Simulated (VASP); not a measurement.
```json
{"subject": "RbMgF3 (001), MgF2 faces, 2 units: relaxation and electronic structure", "lattice_ang": [[4.06, 0.0, 0.0], [0.0, 4.06, 0.0], [0.0, 0.0, 26.12]], "atoms": [["Mg", 0.5, 0.5, 0.3428], ["Mg", 0.5, 0.5, 0.5], ["Mg", 0.5, 0.5, 0.6572], ["F", 0.0, 0.5, 0.337], ["F", 0.5, 0.0, 0.337], ["F", 0.5, 0.5, 0.4202], ["F", 0.0, 0.5, 0.5], ["F", 0.5, 0.0, 0.5], ["F", 0.5, 0.5, 0.5798], ["F", 0.0, 0.5, 0.663], ["F", 0.5, 0.0, 0.663], ["Rb", 0.0, 0.0, 0.4178], ["Rb", 0.0, 0.0, 0.5822]], "method": "PBE; plane waves and PAW (Mg, F, Rb_pv) (and 1 further level or step)", "program": "VASP 6.6.1", "settings_of_one_run": "PAW datasets (Mg, F, Rb_pv), PAW release PBE 64, 6×6×1 k-mesh, ENCUT 400 eV, ISMEAR 0, SIGMA 0.05 eV", "notes": "Values taken over the cell’s volume include its vacuum. Semilocal band edges put the ionisation potential too low and the gap too small. The cell in the plane was kept as given and was not relaxed here.", "results": {"ionisation_potential_of_the_slab": "7.49 eV", "polarisability_per_area_of_the_slab_or_monolayer": "0.474 Å"}}
```

Measured cost of this study's runs, whether or not they are used above (VASP, PBE, Rb2Mg3F8, 13 atoms, k-mesh 6×6×1, cutoff 400 eV), all on 4 MPI ranks of Intel Xeon 6975P-C (Granite Rapids), shared host:

| run | runs | wall time |
| --- | --- | --- |
| relaxation of atoms | 1 | 2.5 min |
| SCF and DOS | 1 | 23 s |
| SCF | 2 | 22 to 24 s each |

[Lines on the potential files, build, host, timing and source positions are cut from VASP's logs without a mark.]

[Logs are printed without paths, hosts, clocks, repeated set-up lines and the standing remarks that a program may print on its own settings, such as how far it seeks lower states.]

[Hosts, paths, dates, database ids (printed as entryN), source tags and the programs' standing remarks are cut or masked in the printed files.]

[In band tables of VASP the shares of atoms and orbitals are scaled to a sum of 1 inside the atoms' spheres.]

[Runs that stopped without an error message from VASP are left out.]
